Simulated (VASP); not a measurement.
A convergence study with VASP on MgSe (rock salt): one setting is varied, all else stays as given below, so the limit is that of these other settings.

```
MgSe
1.0
    0.00000     2.73000     2.73000
    2.73000     0.00000     2.73000
    2.73000     2.73000     0.00000
Mg Se
1 1
Direct
  0.00000   0.00000   0.00000
  0.50000   0.50000   0.50000
```

All values below come from PBE GGA, VASP's PBE PAW potentials (set 64) (plane waves; VASP 6.6.1). The tightest run used: 600 eV cut-off, 7×7×7 Γ-centred mesh, Gaussian smearing of 0.010 eV, potentials Mg Se.

The settings run are ENCUT = 200; ENCUT = 300; ENCUT = 400; ENCUT = 500; ENCUT = 600. From which on does the highest Γ mode stay within 1 cm⁻¹ of the tightest run?

From ENCUT = 300 on: it is off by 0.2 there and by no more than 1 in any finer run, while ENCUT = 200 is off by 1.9.
```json
[
 {"setting": "ENCUT = 200", "highest Γ mode (cm⁻¹)": "189.8", "plane waves": "273", "difference judged (cm⁻¹)": "1.9"},
 {"setting": "ENCUT = 300", "highest Γ mode (cm⁻¹)": "187.7", "plane waves": "531", "difference judged (cm⁻¹)": "0.2"},
 {"setting": "ENCUT = 400", "highest Γ mode (cm⁻¹)": "187.8", "plane waves": "757", "difference judged (cm⁻¹)": "0.1"},
 {"setting": "ENCUT = 500", "highest Γ mode (cm⁻¹)": "187.9", "plane waves": "1045", "difference judged (cm⁻¹)": "0.0"},
 {"setting": "ENCUT = 600", "highest Γ mode (cm⁻¹)": "187.9", "plane waves": "1374", "difference judged (cm⁻¹)": "0.0"}
]
```

Left out are rungs that failed or repeat a setting and relaxations that didn't move; long series are thinned to 24 rows.

The compound is MgSe in the rock salt structure. The cell was not relaxed at this level.
